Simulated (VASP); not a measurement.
Calculation: PBE GGA, VASP's PBE PAW potentials (set 64) (plane waves; VASP).

VASP input:

**POSCAR**
```
TlBr
1.0
  4.0476672739   0.0000000000   0.0000000000
  0.0000000000   4.0476672739   0.0000000000
  0.0000000000   0.0000000000   4.0476672739
Tl Br
1 1
Cart
  0.0000000000   0.0000000000   0.0000000000
  2.0238336370   2.0238336370   2.0238336370
```

**KPOINTS**
```
k-points along high-symmetry lines
15
Line-mode
Reciprocal
  0.000000   0.000000   0.000000 ! GAMMA
  0.000000   0.500000   0.000000 ! X

  0.000000   0.500000   0.000000 ! X
  0.500000   0.500000   0.000000 ! M

  0.500000   0.500000   0.000000 ! M
  0.000000   0.000000   0.000000 ! GAMMA

  0.000000   0.000000   0.000000 ! GAMMA
  0.500000   0.500000   0.500000 ! R

  0.500000   0.500000   0.500000 ! R
  0.000000   0.500000   0.000000 ! X

  0.500000   0.500000   0.500000 ! R
  0.500000   0.500000   0.000000 ! M
```

INCAR:
```
! general
SYSTEM   =  TlBr
PREC     =  Accurate
ENCUT    =  520
LREAL    =  .FALSE.
LASPH    =  .TRUE.
ICHARG   =  11

! electronic loop
EDIFF    =  1E-7
NELM     =  100
ALGO     =  Normal
LMAXMIX  =  4

! smearing
ISMEAR   =  0
SIGMA    =  0.05

! functional
GGA      =  PE

! output
LWAVE    =  .FALSE.
LCHARG   =  .FALSE.
LORBIT   =  11
```

POTCAR, in this order: Tl_d Br (PBE.64 set). Program: vasp_std. Read from the step before: CHGCAR.

Output of the run:

File OSZICAR:
```
       N       E                     dE             d eps       ncg     rms          rms(c)
DAV:   1     0.943700792828E+02    0.94370E+02   -0.98672E+03  2632   0.123E+03
DAV:   2    -0.161356749698E+01   -0.95984E+02   -0.93069E+02  3144   0.243E+02
DAV:   3    -0.534984135578E+01   -0.37363E+01   -0.37303E+01  2736   0.422E+01
DAV:   4    -0.537277904303E+01   -0.22938E-01   -0.22936E-01  3024   0.394E+00
DAV:   5    -0.537298706542E+01   -0.20802E-03   -0.20801E-03  2886   0.379E-01
DAV:   6    -0.537299101307E+01   -0.39476E-05   -0.39476E-05  3042   0.503E-02
DAV:   7    -0.537299111689E+01   -0.10381E-06   -0.10386E-06  2934   0.772E-03
DAV:   8    -0.537299111948E+01   -0.25937E-08   -0.25702E-08  2122   0.127E-03
   1 F= -.53729911E+01 E0= -.53729911E+01  d E =-.136072E-11
```

OUTCAR:
```
 val. band max:        1.8517592069   @ k =   0.0000   0.5000   0.0000

 cond. band min:       3.8424789470   @ k =   0.0000   0.5000   0.0000



 k-point     1 :       0.0000    0.0000    0.0000
  band No.  band energies     occupation
      1     -11.5913      2.00000
      2      -8.1581      2.00000
      3      -8.1581      2.00000
      4      -8.0059      2.00000
      5      -8.0059      2.00000
      6      -8.0059      2.00000
      7      -2.6769      2.00000
      8       0.7661      2.00000
      9       0.7661      2.00000
     10       0.7661      2.00000
     11       8.9118      0.00000
     12       8.9118      0.00000
     13       8.9118      0.00000
     14       9.0043      0.00000

 k-point     2 :       0.0000    0.0357    0.0000
  band No.  band energies     occupation
      1     -11.5889      2.00000
      2      -8.1580      2.00000
      3      -8.1567      2.00000
      4      -8.0065      2.00000
      5      -8.0065      2.00000
      6      -8.0059      2.00000
      7      -2.6858      2.00000
      8       0.7707      2.00000
      9       0.7711      2.00000
     10       0.7711      2.00000
     11       8.6140      0.00000
     12       8.8957      0.00000
     13       8.8957      0.00000
     14       9.0124      0.00000

 k-point     3 :       0.0000    0.0714    0.0000
  band No.  band energies     occupation
      1     -11.5819      2.00000
      2      -8.1577      2.00000
      3      -8.1524      2.00000
      4      -8.0084      2.00000
      5      -8.0084      2.00000
      6      -8.0057      2.00000
      7      -2.7120      2.00000
      8       0.7853      2.00000
      9       0.7861      2.00000
     10       0.7861      2.00000
     11       8.2220      0.00000
     12       8.8481      0.00000
     13       8.8481      0.00000
     14       9.0367      0.00000

 k-point     4 :       0.0000    0.1071    0.0000
  band No.  band energies     occupation
      1     -11.5706      2.00000
...
```

The density is held fixed in this step, so its total energy and stress have no physical meaning. Unless said otherwise, spin-orbit coupling is left out, though it shifts the bands of the heavy elements here.

The compound is TlBr in the CsCl type structure. It was relaxed first.
